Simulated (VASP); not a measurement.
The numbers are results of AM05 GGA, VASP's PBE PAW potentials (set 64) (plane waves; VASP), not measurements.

VASP ran on this input.

INCAR:
```
# general
SYSTEM=Mg
PREC  =Accurate
ENCUT =520   # plane-wave cut-off (eV)
LREAL =F
LASPH =T
ICHARG=11

# electronic loop
EDIFF =1E-7   # SCF stop (eV)
NELM  =100
ALGO  =Normal   # blocked Davidson

# smearing
ISMEAR=0
SIGMA =0.05   # width (eV)

# functional
GGA   =AM

# output
LWAVE =F
LCHARG=F
LORBIT=11
```

**KPOINTS**
```
k-points along high-symmetry lines
10
Line-mode
Reciprocal
  0.000000   0.000000   0.000000 ! GAMMA
 -0.000000   0.500000   0.000000 ! M

 -0.000000   0.500000   0.000000 ! M
 -0.333333   0.666667   0.000000 ! K

 -0.333333   0.666667   0.000000 ! K
  0.000000   0.000000   0.000000 ! GAMMA

  0.000000   0.000000   0.000000 ! GAMMA
  0.000000   0.000000   0.500000 ! A

  0.000000   0.000000   0.500000 ! A
 -0.000000   0.500000   0.500000 ! L

 -0.000000   0.500000   0.500000 ! L
 -0.333333   0.666667   0.500000 ! H

 -0.333333   0.666667   0.500000 ! H
  0.000000   0.000000   0.500000 ! A

 -0.000000   0.500000   0.500000 ! L
 -0.000000   0.500000   0.000000 ! M

 -0.333333   0.666667   0.500000 ! H
 -0.333333   0.666667   0.000000 ! K
```

POSCAR:
```
Mg
1
    1.5969249419    -2.7659555823     0.0000000000
    1.5969249419     2.7659555823     0.0000000000
    0.0000000000     0.0000000000     5.1014849031
Mg
2
Direct
  0.3333330000   0.6666670000   0.2500000000
  0.6666670000   0.3333330000   0.7500000000
```

POTCAR, in this order: Mg (PBE.64 set). Program: vasp_std. Read from the step before: CHGCAR.

The resulting files:

### OSZICAR
```
       N       E                     dE             d eps       ncg     rms          rms(c)
DAV:   1     0.307733389487E+00    0.30773E+00   -0.12067E+03  1080   0.450E+02
DAV:   2    -0.258427414179E+01   -0.28920E+01   -0.26076E+01  1470   0.272E+01
DAV:   3    -0.261173341118E+01   -0.27459E-01   -0.26932E-01  1572   0.326E+00
DAV:   4    -0.261179063097E+01   -0.57220E-04   -0.57220E-04  1446   0.125E-01
DAV:   5    -0.261179093176E+01   -0.30079E-06   -0.30089E-06  1524   0.879E-03
DAV:   6    -0.261179093442E+01   -0.26581E-08   -0.27356E-08  1488   0.617E-04
   1 F= -.26117909E+01 E0= -.26107076E+01  d E =-.216670E-02
```

**OUTCAR**
```
 val. band max:        2.3105390770   @ k =  -0.3333   0.6667   0.2222

 cond. band min:       2.3432812770   @ k =  -0.0741   0.5370   0.5000



 k-point     1 :       0.0000    0.0000    0.0000
  band No.  band energies     occupation
      1      -4.2861      2.00000
      2       1.0723      2.00000
      3       1.6571      2.00000
      4      13.5745      0.00000
      5      13.5760      0.00000
      6      13.7273      0.00000

 k-point     2 :       0.0000    0.0556    0.0000
  band No.  band energies     occupation
      1      -4.2253      2.00000
      2       1.1277      2.00000
      3       1.7159      2.00000
      4      12.1729      0.00000
      5      12.7859      0.00000
      6      13.5876      0.00000

 k-point     3 :       0.0000    0.1111    0.0000
  band No.  band energies     occupation
      1      -4.0430      2.00000
      2       1.2940      2.00000
      3       1.8911      2.00000
      4      10.4664      0.00000
      5      12.0243      0.00000
      6      12.8329      0.00000

 k-point     4 :       0.0000    0.1667    0.0000
  band No.  band energies     occupation
      1      -3.7401      2.00000
      2       1.5713      2.00000
      3       2.1791      1.99999
      4       8.7987      0.00000
      5      11.3632      0.00000
      6      12.0071      0.00000

 k-point     5 :       0.0000    0.2222    0.0000
  band No.  band energies     occupation
      1      -3.3177      2.00000
      2       1.9598      2.00000
      3       2.5709      0.00000
      4       7.2197      0.00000
      5      10.8043      0.00000
      6      11.1629      0.00000

 k-point     6 :       0.0000    0.2778    0.0000
  band No.  band energies     occupation
      1      -2.7773      2.00000
      2       2.4597      0.00075
      3       3.0369      0.00000
      4       5.7686      0.00000
      5      10.2760      0.00000
      6      10.3477      0.00000

...
```

The density is held fixed in this step, so its total energy and stress have no physical meaning. Mg is a metal: the band maximum and minimum printed are only the highest filled and lowest empty levels among the k-points on the path, not the edges of a gap. The occupations also rest on these k-points alone, so the Fermi level should be taken from a run on a regular mesh.

The compound is Mg in the hcp structure. It was relaxed first.
